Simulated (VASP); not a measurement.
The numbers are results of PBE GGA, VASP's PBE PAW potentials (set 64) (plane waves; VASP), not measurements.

A VASP calculation is set up with these files.

POSCAR:
```
Yb
1
    0.0000000000     2.7400000000     2.7400000000
    2.7400000000     0.0000000000     2.7400000000
    2.7400000000     2.7400000000     0.0000000000
Yb
1
Direct
  0.0000000000   0.0000000000   0.0000000000
```

File KPOINTS:
```
Automatic mesh
0
Gamma
14 14 14
0 0 0
```

### INCAR
```
SYSTEM = Yb
PREC = Accurate; ENCUT = 300; LREAL = .False.
LASPH = .True.
EDIFF = 1E-6; NELM = 100; ALGO = Normal
LMAXMIX = 6
ISMEAR = -1; SIGMA = 0.05
GGA = PE
ISIF = 2
LWAVE = .False.; LCHARG = .False.
```

POTCAR, in this order: Yb_2 (PBE.64 set). Program: vasp_std.

The run wrote:

**OSZICAR**
```
       N       E                     dE             d eps       ncg     rms          rms(c)
DAV:   1     0.102132538190E+01    0.10213E+01   -0.34904E+03  1808   0.580E+02
DAV:   2    -0.143691000722E+01   -0.24582E+01   -0.24232E+01  2064   0.364E+01
DAV:   3    -0.145472110528E+01   -0.17811E-01   -0.17724E-01  2424   0.337E+00
DAV:   4    -0.145475783925E+01   -0.36734E-04   -0.36726E-04  2240   0.118E-01
DAV:   5    -0.145475793481E+01   -0.95561E-07   -0.95567E-07  2344   0.446E-03    0.760E+00
DAV:   6    -0.146318006674E+01   -0.84221E-02   -0.11709E-03  2128   0.316E-01    0.456E+00
DAV:   7    -0.146799320064E+01   -0.48131E-02   -0.25200E-03  2096   0.489E-01    0.533E-02
DAV:   8    -0.146800523538E+01   -0.12035E-04   -0.59043E-05  1864   0.740E-02    0.141E-02
DAV:   9    -0.146800815317E+01   -0.29178E-05   -0.65305E-06  2384   0.252E-02    0.357E-03
DAV:  10    -0.146800701782E+01    0.11354E-05   -0.25299E-06  1776   0.126E-02    0.300E-03
DAV:  11    -0.146800705174E+01   -0.33923E-07   -0.80995E-08   880   0.256E-03
   1 F= -.14680071E+01 E0= -.14637576E+01  d E =-.849886E-02
```

**OUTCAR**
```
------------------------ aborting loop because EDIFF is reached ----------------------------------------
  FORCE on cell =-STRESS in cart. coord.  units (eV):
  Direction    XX          YY          ZZ          XY          YZ          ZX
  --------------------------------------------------------------------------------------
  Total       -0.1018685     -0.1018685     -0.1018685      0.0000000      0.0000000     -0.0000000
  in kB       -3.9670591     -3.9670591     -3.9670591      0.0000000      0.0000000     -0.0000000
  external PRESSURE =      -3.9670591 kB  Pullay stress =       0.0000000 kB
  volume of cell :       41.14
      direct lattice vectors                 reciprocal lattice vectors
     0.000000000  2.740000000  2.740000000    -0.182481752  0.182481752  0.182481752
     2.740000000  0.000000000  2.740000000     0.182481752 -0.182481752  0.182481752
     2.740000000  2.740000000  0.000000000     0.182481752  0.182481752 -0.182481752
 POSITION                                       TOTAL-FORCE (eV/Angst)
 -----------------------------------------------------------------------------------
      0.00000      0.00000      0.00000         0.000000      0.000000      0.000000
 -----------------------------------------------------------------------------------
    total drift:                               -0.000000      0.000000      0.000000
  FREE ENERGIE OF THE ION-ELECTRON SYSTEM (eV)
  ---------------------------------------------------
  free  energy   TOTEN  =        -1.4680070517 eV

  energy  without entropy=       -1.4595081913  energy(sigma->0) =       -1.46375762
```
(Selected blocks of OUTCAR.)

### OUTCAR
```
 val. band max:        1.3362145347   @ k =  -0.3571   0.3571   0.0000

 cond. band min:       1.3786100931   @ k =  -0.3571   0.2857   0.1429


 Fermi energy:         1.3534737924

 k-point     1 :       0.0000    0.0000    0.0000
  band No.  band energies     occupation
      1     -21.8351      2.00000
      2     -21.8351      2.00000
      3     -21.8351      2.00000
      4      -3.4972      2.00000
      5       4.3550      0.00000
      6       4.3550      0.00000
      7       4.3550      0.00000
      8       6.2985      0.00000

 k-point     2 :       0.0714    0.0000    0.0000
  band No.  band energies     occupation
      1     -21.8471      2.00000
      2     -21.8367      2.00000
      3     -21.8367      2.00000
      4      -3.3919      2.00000
      5       4.1808      0.00000
      6       4.4061      0.00000
      7       4.4061      0.00000
      8       6.2215      0.00000

 k-point     3 :       0.1429    0.0000    0.0000
  band No.  band energies     occupation
      1     -21.8806      2.00000
      2     -21.8412      2.00000
      3     -21.8412      2.00000
      4      -3.0831      2.00000
      5       3.7511      0.00000
      6       4.5213      0.00000
      7       4.5213      0.00000
      8       6.0785      0.00000

 k-point     4 :       0.2143    0.0000    0.0000
  band No.  band energies     occupation
      1     -21.9284      2.00000
      2     -21.8478      2.00000
      3     -21.8478      2.00000
      4      -2.5931      2.00000
      5       3.2193      0.00000
      6       4.5760      0.00000
      7       4.5760      0.00000
      8       6.0878      0.00000

 k-point     5 :       0.2857    0.0000    0.0000
  band No.  band energies     occupation
      1     -21.9808      2.00000
      2     -21.8551      2.00000
      3     -21.8551      2.00000
      4      -1.9623      2.00000
      5       2.6766      0.00000
      6       4.4764      0.00000
      7       4.4764      0.00000
...
```

The filled 4f shell of divalent Yb is frozen in the core of this potential, so the 4f levels are missing from the bands. The run gives a metal: the printed valence and conduction band edges are only the mesh levels on either side of the Fermi energy, not a gap.

The structure is a typed Yb crystal. The cell was not relaxed at this level.
